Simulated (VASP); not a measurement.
VASP runs on SiC (wurtzite) share one base input (LDA (Ceperley-Alder, Perdew-Zunger), plane waves, VASP's LDA PAW potentials (set 64)) and change the settings named in each case.

KPOINTS:
```
Regular mesh
0
gamma
 7 7 4
0 0 0
```

**POSCAR**
```
SiC
1
    1.5400000000    -2.6673580000     0.0000000000
    1.5400000000     2.6673580000     0.0000000000
    0.0000000000     0.0000000000     5.0500000000
Si C
2 2
Direct
  0.6666670000   0.3333330000   0.5000000000
  0.3333330000   0.6666670000   0.0000000000
  0.6666670000   0.3333330000   0.8750000000
  0.3333330000   0.6666670000   0.3750000000
```

INCAR:
```
NELM  =  100   ! most electronic steps
LWAVE  =  .False.
PREC  =  Accurate
LREAL  =  .False.   ! projection in real space or not
SIGMA  =  0.05   ! width (eV)
ALGO  =  Normal
ISMEAR  =  0   ! Gaussian
ISIF  =  2   ! forces and stress, cell fixed
LASPH  =  .True.   ! aspherical one-centre terms
ENCUT  =  700   ! plane-wave cut-off (eV)
EDIFF  =  1E-7   ! SCF stop (eV)
SYSTEM  =  SiC
LCHARG  =  .False.
```

POTCAR, in this order: Si C (LDA.64 set). Program: vasp_std.

| change | electronic steps |
|---|---|
| base run | 13 |
| LOPTICS = .TRUE., NBANDS = 9, NEDOS = 601 | 13 |
| LOPTICS = .TRUE., NBANDS = 10, NEDOS = 601 | 13 |
| LOPTICS = .TRUE., NBANDS = 12, NEDOS = 601 | 13 |
| LOPTICS = .TRUE., NBANDS = 16, NEDOS = 601 | 14 |
| LOPTICS = .TRUE., NBANDS = 24, NEDOS = 601 | 14 |
| LOPTICS = .TRUE., NBANDS = 40, NEDOS = 601 | 13 |
| LOPTICS = .TRUE., NBANDS = 72, NEDOS = 601 | 13 |
| LOPTICS = .TRUE., NBANDS = 136, NEDOS = 601 | 13 |

The compound is SiC in the wurtzite structure, the rare 2H polytype. The cell was not relaxed at this level.
